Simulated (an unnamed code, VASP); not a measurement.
# Cross-check of InP between VASP and the unnamed code

Wanted: the spread between two codes on one cell, functional and k mesh. The cell is taken from a series of runs on this material, whose earlier steps may have relaxed, scaled, displaced or heated it; both programs get it as it stands.

Method: plane waves, with VASP 6.6.1 beside it; PBE, in the unnamed code.

**1. The starting structure**

The cell holds 2 atoms: 1 In and 1 P. Its edges and angles: a = 4.307 Å, b = 4.244 Å, c = 24.800 Å, α = 90.0°, β = 90.0°, γ = 120.5°. Vacuum lies along c.

**2. The unnamed code: zone-centre phonons, PBE, pair 1**

The unnamed code runs on its PAW soft_1 files.

Second derivatives magnify differences that forces hide, and they need a tight electronic threshold.

The input, input.yaml:

```yaml
crystal:
  lattice:
    - [4.3069298804, 0.0, 0.0]
    - [-2.1534649402, 3.6567751851, 0.0]
    - [0.0, 0.0, 24.8]
  atoms:
    - { symbol: In, position: [0.3321224634, 0.6642449269, 0.4124655885] }
    - { symbol: P, position: [0.6678775366, 0.3357550731, 0.3939860244] }
  periodic: [true, true, false]
kpoints:
  mp_grid: { grid: [9, 9, 1] }
hamiltonian:
  xc: pbe
  pseudopotentials: { kind: paw, paw: { folder: soft_1 } }
scf:
  occupations: { method: fixed }
output:
  eigenvalues: true
phonons:
  method: dfpt
```

Launch:

```
$ dft run input.yaml --threads 4 --pin off --max-ram 16384MiB --backend cpu --events-out ev --progress --plain --runs-dir out
```

Numbers of over 12 decimals in the logs are rounded to 6 here.

Output:

```text
zone centre: on kpoints.mp_grid the ground state, and the responses unless they are solved on pairs of k-points, stand on 25 of the mesh's 81 k-points, reduced under 2 symmetry operations, with k and −k counted as one. Each operation leaves every solved displacement unchanged or reverses it
Engine: dft, aarch64-unknown-linux-gnu
Pseudopotentials: kind: paw
Pseudopotential: In, paw, valence charge 13, recommended cutoff 420 eV (normal), soft_1/In.paw
Pseudopotential: P, paw, valence charge 5, recommended cutoff 420 eV (normal), soft_1/P.paw
Functional definition: PBE
  parameter kappa = 0.804
  parameter beta = 0.066725
  exchange = pbe_x(kappa = kappa, mu = beta*pi^2/3)
  correlation = pbe_c(beta = beta)
Crystal: 2 atoms, lattice volume = 390.587 Å³
Basis set: ecut = 420 eV, 7617 PW (Γ), exchange–correlation on 60×60×360 points (8 copies of the dense FFT grid, shifted against one another)
Bands: 13, of which v1, the nominal top of the filled ones, is band 9 counted from 1 (8 counted from 0)
Symmetry: 2 space group operations
k-points: 25 of 81 (time reversal used)
Non-local potential: In, projectors of the file, l = 0: 2, l = 1: 2, l = 2: 2, l = 3: 1
Non-local potential: P, projectors of the file, l = 0: 2, l = 1: 2, l = 2: 1
PAW form: soft (Blöchl's): semilocal exchange-correlation on the pseudo side does not see the compensation charge
PAW one-centre angular grid: In, 590 points (default); XC on 64 Gauss nodes
PAW one-centre angular grid: P, 110 points (default); XC on 64 Gauss nodes
Initial density: superposition of atomic densities (neutral atoms: chi_scale 0, normalization atom)
Initial wavefunctions: pseudopotential atomic-orbital guess
Functional: x = pbe(κ = 0.804, μ = 0.219515), c = pbe(β = 0.066725)
SCF iter   1: F=—  HF=-6353.842483 eV  |F-HF|=—  |Δ(HF+E_count)|=         —  Δρ=1.56e-2  dr2=2.45e0  ethr=3.10e-3  ⟨swp⟩=7.2  Hψ=2262  notcnv=0  defer=50
preconditioner: auto → none  [insulator: Δε(μ)=1.301 eV  Ē_g=13.603 eV  n_scr=12 (ndim 8)  ℏωp=8.0 eV  f_vac=0.772  ε∞_Penn≈1.3]
SCF iter   2: F=—  HF=-6353.532194 eV  |F-HF|=—  |Δ(HF+E_count)|=   3.10e-1  Δρ=1.04e-2  dr2=1.80e0  ethr=3.10e-3  ⟨swp⟩=4.6  Hψ=1047  notcnv=0  defer=46
SCF iter   3: F=—  HF=-6353.233721 eV  |F-HF|=—  |Δ(HF+E_count)|=   2.98e-1  Δρ=4.66e-3  dr2=2.17e-1  ethr=3.10e-3  ⟨swp⟩=4.6  Hψ=1023  notcnv=0  defer=50
SCF iter   4: F=—  HF=-6353.196338 eV  |F-HF|=—  |Δ(HF+E_count)|=   3.74e-2  Δρ=2.34e-3  dr2=2.11e-2  ethr=1.21e-3  ⟨swp⟩=2.6  Hψ=585  notcnv=0  defer=50
SCF iter   5: F=—  HF=-6353.197397 eV  |F-HF|=—  |Δ(HF+E_count)|=   1.06e-3  Δρ=5.83e-4  dr2=4.38e-3  ethr=1.17e-4  ⟨swp⟩=3.4  Hψ=693  notcnv=0  defer=50
SCF iter   6: F=—  HF=-6353.196645 eV  |F-HF|=—  |Δ(HF+E_count)|=   7.52e-4  Δρ=1.85e-4  dr2=4.18e-4  ethr=2.43e-5  ⟨swp⟩=3.0  Hψ=666  notcnv=0  defer=50
SCF iter   7: F=—  HF=-6353.196578 eV  |F-HF|=—  |Δ(HF+E_count)|=   6.66e-5  Δρ=3.57e-5  dr2=6.14e-6  ethr=2.32e-6  ⟨swp⟩=2.9  Hψ=646  notcnv=0  defer=50
SCF iter   8: F=—  HF=-6353.196580 eV  |F-HF|=—  |Δ(HF+E_count)|=   1.05e-6  Δρ=8.20e-6  dr2=8.09e-7  ethr=3.41e-8  ⟨swp⟩=3.0  Hψ=725  notcnv=0  defer=49
SCF iter   9: F=—  HF=-6353.196523 eV  |F-HF|=—  |Δ(HF+E_count)|=   5.65e-5  Δρ=2.54e-6  dr2=8.58e-8  ethr=4.50e-9  ⟨swp⟩=2.8  Hψ=601  notcnv=0  defer=49
SCF iter  10: F=—  HF=-6353.196523 eV  |F-HF|=—  |Δ(HF+E_count)|=   1.24e-8  Δρ=5.96e-7  dr2=4.61e-9  ethr=4.77e-10  ⟨swp⟩=2.8  Hψ=609  notcnv=0  defer=49
SCF iter  11: F=-6353.196523 eV  HF=-6353.196523 eV  |F-HF|=2.64e-11  |Δ(HF+E_count)|=   1.03e-9  Δρ=1.15e-7  dr2=9.06e-11  ethr=1.00e-12  ⟨swp⟩=21.8  Hψ=4322  notcnv=0
SCF 1 converged in 11 iterations: F = -6353.196523 eV  dr2 = 9.06e-11
  greatest PAW one-centre occupation: 0.982 electrons in one spin orbital (limit 2), on the In atom at site 0 (counted from 0), in its partial waves of l = 2
DFPT response loops at Γ: preconditioner auto → none (the input reference at scf.mixing.eps_inf says where Resta's filter doesn't serve); β = 0.50; Broyden in place of MSR1
SCF converged after 11 iterations
Free energy (F): -6353.196523 eV
Harris-Foulkes:  -6353.196523 eV  (|F-HF|=2.64e-11)
Internal energy: -6353.196523 eV  (E = F + TS)
E sigma→0 (E₀):  -6353.196523 eV
Fermi energy:    -5.144410 eV
--- Per-component energies (eV) ---
  E_band       = -263.766323
  E_kinetic    = 283.890902
  E_local      = -11600.900892  (includes V_loc(G=0)·N_el)
  E_nonlocal   = 359.383508
  E_hartree    = 5563.067729
  E_xc         = -213.867293
  E_vxc        = -147.646481  (∫ρ·V_xc dr)
  E_paw        = -4767.348455  (= ΣΔE_a)
  E_vpaw       = -284.628885  (= ΣTr[D̂ρ^β])
  E_aug_tail   = 0.000147  (compensation charges beyond the density's cutoff)
  E_ewald      = 4022.577830
  E_smearing   = -0.000000  (= −TS)
  E_closure    = -0.000000  (closes the sum)
  Σ components = -6353.196523   (vs F -6353.196523, Δ=0.00e0)
--- Band table (eV; the first three rows and the last of 25) ---
  k-point 0: bands = [... 5 lower, -15.1685, -7.0317, -5.5240, -5.3886, -4.3448, -1.5574 (-1.5576°), -0.3542, -0.2803]
  k-point 1: bands = [... 5 lower, -15.0665, -7.1355, -6.2258, -5.7207, -3.5056, -1.4707 (-1.4709°), -0.4543, -0.0420]
  k-point 2: bands = [... 5 lower, -14.7744, -8.1456, -6.3236, -6.1427, -2.9485, -1.5388 (-1.5388°), -0.1925, 0.2211]
  k-point 24: bands = [... 5 lower, -14.1809, -9.6831, -7.2568, -5.6726, -2.5707, -0.8115 (-0.8115°), 0.0023, 0.8401]
  ° read free of the cell's end (the report's vacuum.weakly_bound_levels)
--- Phonons (Γ-DFPT): 6 representative perturbations + reference, on 25 of 81 k-points (Σ response iterations 22) ---
  k mesh reduced under 2 symmetry operations, with k and −k counted as one. Each operation leaves every solved displacement unchanged or reverses it
  ASR residual: 9.384e-5 → 0.000e0 eV/Å²; symmetrization residual: 1.335e-5 eV/Å²
  ASR residual per site (eV/Å²): 8.64e-5 9.38e-5
  Γ frequencies (cm⁻¹): 0.00 0.00 0.00 122.69 321.58 323.84
  non-analytic LO–TO correction: not included (Born effective charges unavailable; polar crystals: no LO–TO splitting at Γ)
```

The job ended after 20 s (4 threads of Arm Neoverse V2, shared host; peak memory 0.99 GiB).

Reading the cycles: dr2 is the Hartree energy of the density residual (eV), the measure of convergence; HF is the Harris–Foulkes estimate of the energy, which meets the free energy F at convergence.

**3. VASP: zone-centre phonons, PBE, pair 1**

The same cell, functional and mesh now go to VASP, with its own data sets.

Lines of VASP's logs that name or quote its potential files are left out.

The input, INCAR:

```
SYSTEM = InP
PREC = Accurate
ENCUT = 500
EDIFF = 1E-08
NELM = 120
ISMEAR = 0
SIGMA = 0.01
LREAL = .FALSE.
ALGO = Normal
GGA = PE
NBANDS = 15
LORBIT = 11
LWAVE = .FALSE.
LCHARG = .FALSE.
ISIF = 2
IBRION = 8
LASPH = .TRUE.
GGA_COMPAT = .FALSE.
EFERMI = MIDGAP
NELMDL = -8
KPAR = 2
```

The input, POSCAR:

```
InP
1.0
    4.3069298804      0.0000000000      0.0000000000
   -2.1534649402      3.6567751851      0.0000000000
    0.0000000000      0.0000000000     24.8000000000
In P
1 1
Direct
    0.3321224634      0.6642449269      0.4124655885
    0.6678775365      0.3357550731      0.3939860244
```

The input, KPOINTS:

```
Automatic mesh
0
Gamma
9 9 1
0 0 0
```

The projector-augmented-wave data sets are In_d and P (PBE family, release 64).

Launch:

```
$ mpirun -np 2 vasp_std
```

Output:

```text
[banner, memory and clock lines left out]
running    2 mpi-ranks, on    1 nodes
 distrk:  each k-point on    1 cores,    2 groups
 distr:  one band on    1 cores,    1 groups

 POSCAR found type information on POSCAR InP
 POSCAR found :  2 types and       2 ions
 LDA part: xc-table for (Slater+PW92), standard interpolation
 POSCAR, INCAR and KPOINTS ok, starting setup
 FFT: planning ... GRIDC
 FFT: planning ... GRID_SOFT
 FFT: planning ... GRID
 WAVECAR not read
 entering main loop
       N       E                     dE             d eps       ncg     rms          rms(c)
DAV:   1     0.104243093165E+03    0.10424E+03   -0.63537E+03   870   0.787E+02
DAV:   2     0.261268748173E+01   -0.10163E+03   -0.98968E+02   897   0.208E+02
DAV:   3    -0.782071252187E+01   -0.10433E+02   -0.10375E+02   937   0.728E+01
DAV:   4    -0.817762575228E+01   -0.35691E+00   -0.35595E+00  1016   0.173E+01
DAV:   5    -0.819154574994E+01   -0.13920E-01   -0.13918E-01  1179   0.279E+00
DAV:   6    -0.819192155059E+01   -0.37580E-03   -0.37580E-03  1063   0.339E-01
DAV:   7    -0.819192884639E+01   -0.72958E-05   -0.72957E-05  1177   0.498E-02
DAV:   8    -0.819192907584E+01   -0.22946E-06   -0.22947E-06  1184   0.819E-03    0.525E+00
DAV:   9    -0.757311666117E+01    0.61881E+00   -0.13606E+00  1135   0.148E+01    0.324E+00
DAV:  10    -0.754460572948E+01    0.28511E-01   -0.37952E-01  1009   0.369E+00    0.100E+00
DAV:  11    -0.753879566078E+01    0.58101E-02   -0.35943E-02  1076   0.197E+00    0.548E-01
DAV:  12    -0.753616565240E+01    0.26300E-02   -0.67392E-03  1072   0.653E-01    0.174E-01
DAV:  13    -0.753606387132E+01    0.10178E-03   -0.80057E-04  1243   0.245E-01    0.142E-01
DAV:  14    -0.753569909812E+01    0.36477E-03   -0.29306E-04  1023   0.938E-02    0.352E-02
[...]
DAV:  23    -0.753668169120E+01   -0.81522E-05   -0.25893E-07   974   0.301E-03    0.857E-04
DAV:  24    -0.753668552646E+01   -0.38353E-05   -0.12988E-07   840   0.949E-04    0.616E-04
DAV:  25    -0.753668701115E+01   -0.14847E-05   -0.36570E-08   788   0.603E-04    0.373E-04
DAV:  26    -0.753668729574E+01   -0.28459E-06   -0.34675E-09   835   0.269E-04    0.185E-04
DAV:  27    -0.753668754398E+01   -0.24824E-06   -0.55031E-09   725   0.195E-04    0.102E-04
DAV:  28    -0.753668759431E+01   -0.50331E-07   -0.56155E-10   760   0.102E-04    0.462E-05
DAV:  29    -0.753668762585E+01   -0.31544E-07   -0.34859E-10   697   0.776E-05    0.363E-05
DAV:  30    -0.753668763494E+01   -0.90822E-08   -0.27091E-12   725   0.638E-05
   1 F= -.75366876E+01 E0= -.75366876E+01  d E =0.000000E+00
 Linear response reoptimize wavefunctions to high precision
DAV:   1    -0.753668763578E+01   -0.84265E-09    0.16337E-10   760   0.216E-05
DAV:   2    -0.753668763581E+01   -0.27740E-10    0.18259E-10   767   0.991E-06
 Linear response DOF=           6
 Linear response progress:
  Degree of freedom:   1/  6
       N       E                     dE             d eps       ncg     rms          rms(c)
RMM:   1    -0.233687609776E+00   -0.23369E+00   -0.13275E-01  1662   0.469E+00
RMM:   2    -0.235734260676E+00   -0.20467E-02   -0.13989E-02  2126   0.107E+00    0.110E-01
RMM:   3    -0.235684884621E+00    0.49376E-04   -0.17027E-03  2321   0.335E-01    0.616E-02
RMM:   4    -0.235486254795E+00    0.19863E-03   -0.18672E-04  2411   0.118E-01    0.335E-02
RMM:   5    -0.235436364087E+00    0.49891E-04   -0.30744E-05  2331   0.447E-02    0.659E-03
RMM:   6    -0.235435289918E+00    0.10742E-05   -0.62462E-06  2587   0.182E-02    0.225E-03
RMM:   7    -0.235443823862E+00   -0.85339E-05   -0.73875E-07  2521   0.580E-03    0.103E-03
RMM:   8    -0.235444093354E+00   -0.26949E-06   -0.19050E-08  2587   0.261E-03    0.522E-04
RMM:   9    -0.235442123357E+00    0.19700E-05    0.64367E-07  2617   0.118E-03    0.186E-04
RMM:  10    -0.235442050954E+00    0.72403E-07    0.44763E-07  2643   0.582E-04    0.708E-05
RMM:  11    -0.235442107845E+00   -0.56891E-07    0.17339E-07  2595   0.335E-04    0.652E-05
RMM:  12    -0.235442074860E+00    0.32985E-07    0.95580E-08  2715   0.198E-04    0.431E-05
RMM:  13    -0.235442074562E+00    0.29777E-09    0.73926E-08  2583   0.123E-04    0.234E-05
 first order change of Fermi-energy   0.19387E-03
 force on displaced ion       1 direction 1 :  -9.150   0.003  -0.000
 Linear response progress:
  Degree of freedom:   2/  6
       N       E                     dE             d eps       ncg     rms          rms(c)
RMM:   1    -0.233368518661E+00   -0.23337E+00   -0.12963E-01  1008   0.470E+00
RMM:   2    -0.235508009345E+00   -0.21395E-02   -0.14168E-02  1286   0.108E+00    0.110E-01
RMM:   3    -0.235455291240E+00    0.52718E-04   -0.17809E-03  1421   0.339E-01    0.602E-02
RMM:   4    -0.235258267977E+00    0.19702E-03   -0.18601E-04  1473   0.119E-01    0.345E-02
RMM:   5    -0.235202529076E+00    0.55739E-04   -0.34095E-05  1420   0.459E-02    0.525E-03
RMM:   6    -0.235201381427E+00    0.11476E-05   -0.70867E-06  1599   0.186E-02    0.229E-03
RMM:   7    -0.235207120577E+00   -0.57391E-05   -0.96531E-07  1494   0.598E-03    0.139E-03
RMM:   8    -0.235208111879E+00   -0.99130E-06   -0.12110E-07  1493   0.279E-03    0.405E-04
RMM:   9    -0.235207456944E+00    0.65494E-06    0.34048E-07  1616   0.118E-03    0.311E-04
RMM:  10    -0.235207080408E+00    0.37654E-06    0.58046E-07  1538   0.577E-04    0.157E-04
[...]
RMM:   6    -0.249456966717E+00    0.19495E-04   -0.30030E-06  1587   0.140E-02    0.236E-03
RMM:   7    -0.249466272882E+00   -0.93062E-05   -0.56238E-07  1433   0.583E-03    0.135E-03
RMM:   8    -0.249475927045E+00   -0.96542E-05   -0.45962E-07  1466   0.352E-03    0.532E-04
RMM:   9    -0.249479886276E+00   -0.39592E-05   -0.16647E-07  1502   0.174E-03    0.382E-04
RMM:  10    -0.249485642429E+00   -0.57562E-05   -0.27196E-07  1409   0.151E-03    0.179E-04
RMM:  11    -0.249486558079E+00   -0.91565E-06   -0.11188E-07  1555   0.937E-04    0.158E-04
RMM:  12    -0.249486481486E+00    0.76593E-07   -0.39809E-08  1442   0.596E-04    0.111E-04
RMM:  13    -0.249486324785E+00    0.15670E-06   -0.37337E-08  1435   0.499E-04    0.552E-05
RMM:  14    -0.249486195416E+00    0.12937E-06   -0.11326E-08  1450   0.332E-04    0.606E-05
RMM:  15    -0.249486151313E+00    0.44103E-07   -0.43038E-09  1578   0.204E-04    0.453E-05
RMM:  16    -0.249486210620E+00   -0.59307E-07   -0.25760E-09  1486   0.142E-04    0.307E-05
RMM:  17    -0.249486286467E+00   -0.75847E-07   -0.13224E-09  1546   0.114E-04    0.179E-05
RMM:  18    -0.249486287079E+00   -0.61196E-09   -0.51043E-10  1462   0.688E-05    0.128E-05
 first order change of Fermi-energy   0.70690E+00
 force on displaced ion       1 direction 3 :  -0.000   0.031  -1.392
 Linear response progress:
  Degree of freedom:   4/  6
       N       E                     dE             d eps       ncg     rms          rms(c)
RMM:   1    -0.509452066499E-01   -0.50945E-01    0.37866E-02  2656   0.188E+00
RMM:   2    -0.478187538352E-01    0.31265E-02    0.25899E-03  2224   0.716E-01    0.161E-01
RMM:   3    -0.489078924528E-01   -0.10891E-02   -0.17426E-03  2193   0.265E-01    0.686E-02
RMM:   4    -0.492060750636E-01   -0.29818E-03   -0.23180E-04  2271   0.106E-01    0.216E-02
RMM:   5    -0.492538069962E-01   -0.47732E-04   -0.17584E-05  2471   0.340E-02    0.123E-02
RMM:   6    -0.492525897361E-01    0.12173E-05   -0.70472E-06  2347   0.152E-02    0.432E-03
RMM:   7    -0.492637244500E-01   -0.11135E-04   -0.94371E-07  2336   0.654E-03    0.164E-03
RMM:   8    -0.492740928981E-01   -0.10368E-04   -0.55392E-07  2524   0.333E-03    0.105E-03
RMM:   9    -0.492750331671E-01   -0.94027E-06    0.13228E-07  2572   0.154E-03    0.538E-04
RMM:  10    -0.492748222167E-01    0.21095E-06    0.95059E-07  2418   0.598E-04    0.283E-04
RMM:  11    -0.492746915295E-01    0.13069E-06   -0.12745E-07  2630   0.295E-04    0.781E-05
RMM:  12    -0.492747090174E-01   -0.17488E-07   -0.40028E-07  2778   0.123E-04    0.774E-05
RMM:  13    -0.492746973844E-01    0.11633E-07    0.48567E-08  2670   0.538E-05    0.929E-05
RMM:  14    -0.492747095184E-01   -0.12134E-07   -0.47429E-08  2455   0.483E-05    0.225E-05
RMM:  15    -0.492747154336E-01   -0.59152E-08   -0.67853E-08  2509   0.267E-05    0.294E-05
 first order change of Fermi-energy  -0.41154E-03
 force on displaced ion       2 direction 1 :  -9.165   0.003  -0.002
 Linear response progress:
  Degree of freedom:   5/  6
       N       E                     dE             d eps       ncg     rms          rms(c)
RMM:   1    -0.507025018146E-01   -0.50703E-01    0.36909E-02  1602   0.187E+00
RMM:   2    -0.476633249952E-01    0.30392E-02    0.20250E-03  1372   0.717E-01    0.158E-01
RMM:   3    -0.487157795909E-01   -0.10525E-02   -0.17551E-03  1348   0.271E-01    0.676E-02
RMM:   4    -0.490097618783E-01   -0.29398E-03   -0.23384E-04  1386   0.107E-01    0.210E-02
RMM:   5    -0.490612227459E-01   -0.51461E-04   -0.19521E-05  1507   0.349E-02    0.118E-02
RMM:   6    -0.490639118245E-01   -0.26891E-05   -0.65473E-06  1408   0.143E-02    0.416E-03
RMM:   7    -0.490741484652E-01   -0.10237E-04   -0.10054E-06  1413   0.642E-03    0.153E-03
RMM:   8    -0.490839428168E-01   -0.97944E-05   -0.42707E-07  1518   0.322E-03    0.913E-04
RMM:   9    -0.490850604896E-01   -0.11177E-05    0.46367E-07  1513   0.153E-03    0.328E-04
RMM:  10    -0.490848904800E-01    0.17001E-06    0.39462E-07  1641   0.595E-04    0.303E-04
RMM:  11    -0.490848543079E-01    0.36172E-07   -0.22571E-07  1555   0.261E-04    0.248E-04
RMM:  12    -0.490848159520E-01    0.38356E-07   -0.73887E-08  1411   0.110E-04    0.204E-04
RMM:  13    -0.490847956282E-01    0.20324E-07   -0.97682E-08  1395   0.744E-05    0.259E-05
RMM:  14    -0.490847653098E-01    0.30318E-07   -0.50708E-08  1474   0.435E-05    0.586E-05
RMM:  15    -0.490847719527E-01   -0.66429E-08    0.19536E-08  1601   0.280E-05    0.488E-05
 first order change of Fermi-energy  -0.83425E-02
 force on displaced ion       2 direction 2 :  -0.000  -9.291   0.034
 Linear response progress:
  Degree of freedom:   6/  6
       N       E                     dE             d eps       ncg     rms          rms(c)
RMM:   1    -0.629286663613E-01   -0.62929E-01    0.47515E-02  1562   0.136E+00
RMM:   2    -0.630640857761E-01   -0.13542E-03   -0.30014E-04  1400   0.390E-01    0.690E-02
RMM:   3    -0.633085456346E-01   -0.24446E-03   -0.75795E-04  1463   0.147E-01    0.368E-02
RMM:   4    -0.633626093907E-01   -0.54064E-04   -0.37609E-05  1540   0.432E-02    0.271E-02
RMM:   5    -0.633886682120E-01   -0.26059E-04   -0.20480E-05  1457   0.250E-02    0.757E-03
RMM:   6    -0.633852661684E-01    0.34020E-05   -0.20512E-06  1503   0.103E-02    0.273E-03
RMM:   7    -0.633804207513E-01    0.48454E-05   -0.58642E-07  1495   0.467E-03    0.142E-03
RMM:   8    -0.633792113824E-01    0.12094E-05    0.67364E-08  1400   0.245E-03    0.597E-04
RMM:   9    -0.633777373275E-01    0.14741E-05   -0.46975E-07  1447   0.170E-03    0.376E-04
RMM:  10    -0.633764198230E-01    0.13175E-05   -0.25630E-07  1385   0.114E-03    0.181E-04
RMM:  11    -0.633758236095E-01    0.59621E-06    0.10976E-07  1482   0.703E-04    0.131E-04
RMM:  12    -0.633762172819E-01   -0.39367E-06   -0.30640E-07  1424   0.496E-04    0.871E-05
RMM:  13    -0.633762199743E-01   -0.26923E-08   -0.12148E-07  1569   0.283E-04    0.909E-05
RMM:  14    -0.633762215023E-01   -0.15281E-08    0.21187E-07  1440   0.146E-04    0.792E-05
RMM:  15    -0.633762660401E-01   -0.44538E-07   -0.85020E-08  1465   0.217E-04    0.683E-05
RMM:  16    -0.633763027736E-01   -0.36734E-07    0.10524E-08  1586   0.814E-05    0.163E-05
RMM:  17    -0.633763631759E-01   -0.60402E-07    0.38127E-08  1539   0.564E-05    0.315E-05
RMM:  18    -0.633763621186E-01    0.10573E-08   -0.64787E-09  1570   0.522E-05    0.131E-05
 first order change of Fermi-energy  -0.70634E+00
 force on displaced ion       2 direction 3 :   0.000   0.041  -1.354
 Linear response finished
```

Hardware: 2 MPI ranks of Intel Xeon 6975P-C (Granite Rapids), shared host.

[end of part 1 of 2]

[Lines on the potential files, build, host, timing and source positions are cut from VASP's logs without a mark.]

[Logs are printed without paths, hosts, clocks, repeated set-up lines and the standing remarks that a program may print on its own settings, such as how far it seeks lower states.]

[Hosts, paths, dates, database ids (printed as entryN), source tags and the programs' standing remarks are cut or masked in the printed files.]

[VASP runs that did not converge can be left out without a line of their own.]
